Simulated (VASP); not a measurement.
```yaml
crystal:
  lattice:
    - [1.65765, -5.56974, 0.00000]
    - [1.65765, 5.56974, 0.00000]
    - [0.00000, 0.00000, 4.54565]
  atoms:
    - { symbol: P, position: [0.09503, 0.90497, 0.91373] }
    - { symbol: P, position: [0.40497, 0.59503, 0.41373] }
    - { symbol: P, position: [0.59503, 0.40497, 0.58627] }
    - { symbol: P, position: [0.90497, 0.09503, 0.08627] }
```

These are PBE GGA, VASP's PBE PAW potentials (set 64) (plane waves; VASP 6.6.1) values and carry that method's errors. Run with 480 eV cut-off, 6×6×6 Γ-centred mesh, Gaussian smearing of 0.050 eV, potentials P.

Without a dispersion term in the relaxation, distances and binding between the weakly bound layers, chains or molecules are unreliable, and so is what depends on them.

Each row applies one change to this cell, which was relaxed at other settings and keeps the small stress of the first row; at a fixed cut-off the stress holds a Pulay part, so it need not integrate to ΔE exactly. Stress is in GPa, positive when the cell is compressed; gaps are those on the k-mesh, and 0.00 means metallic.

```csv
change,ΔE (meV/atom),σxx,σyy,σzz,"largest shear component, with its sign (GPa)",largest force (eV/Å),gap (eV)
none,0.0,-0.11,0.18,-0.14,0.00,0.017,0.13
atom 3 (P) moved by -0.050 Å along y,2.6,-0.30,-1.11,-0.44,-0.08,0.409,0.12
isotropic strain of -1.0 %,[?],[?],[?],[?],[?],[?],[?]
atom 2 (P) moved by -0.050 Å along y,[?],[?],[?],[?],[?],[?],[?]
isotropic strain of -0.5 %,1.1,1.23,1.06,0.88,0.00,0.117,0.10
shear strain γ_xy = -0.5 % with the ions relaxed,0.0,-0.08,0.21,-0.05,0.04,0.006,0.13
atom 1 (P) moved by -0.200 Å along x,54.8,1.00,0.23,1.59,4.74,2.273,0.08
biaxial strain of -4.0 % in the yz plane with the ions relaxed,6.2,1.51,1.01,1.49,0.00,0.002,0.30
uniaxial strain of -4.0 % along y,17.8,0.37,6.94,0.70,0.00,0.765,0.27
```

**Question.** Fill in the missing entries.

**Answer.** 
- isotropic strain of -1.0 %, ΔE (meV/atom): 4.3
- isotropic strain of -1.0 %, σxx: 2.67
- isotropic strain of -1.0 %, σyy: 2.01
- isotropic strain of -1.0 %, σzz: 1.97
- isotropic strain of -1.0 %, largest shear component, with its sign (GPa): 0.00
- isotropic strain of -1.0 %, largest force (eV/Å): 0.248
- isotropic strain of -1.0 %, gap (eV): 0.07
- atom 2 (P) moved by -0.050 Å along y, ΔE (meV/atom): 3.1
- atom 2 (P) moved by -0.050 Å along y, σxx: -0.01
- atom 2 (P) moved by -0.050 Å along y, σyy: 1.79
- atom 2 (P) moved by -0.050 Å along y, σzz: 0.07
- atom 2 (P) moved by -0.050 Å along y, largest shear component, with its sign (GPa): -0.02
- atom 2 (P) moved by -0.050 Å along y, largest force (eV/Å): 0.514
- atom 2 (P) moved by -0.050 Å along y, gap (eV): 0.28

Failed runs are left out, and for metals the shear rows, which the mesh's noise covers.

The compound is P in the black structure.
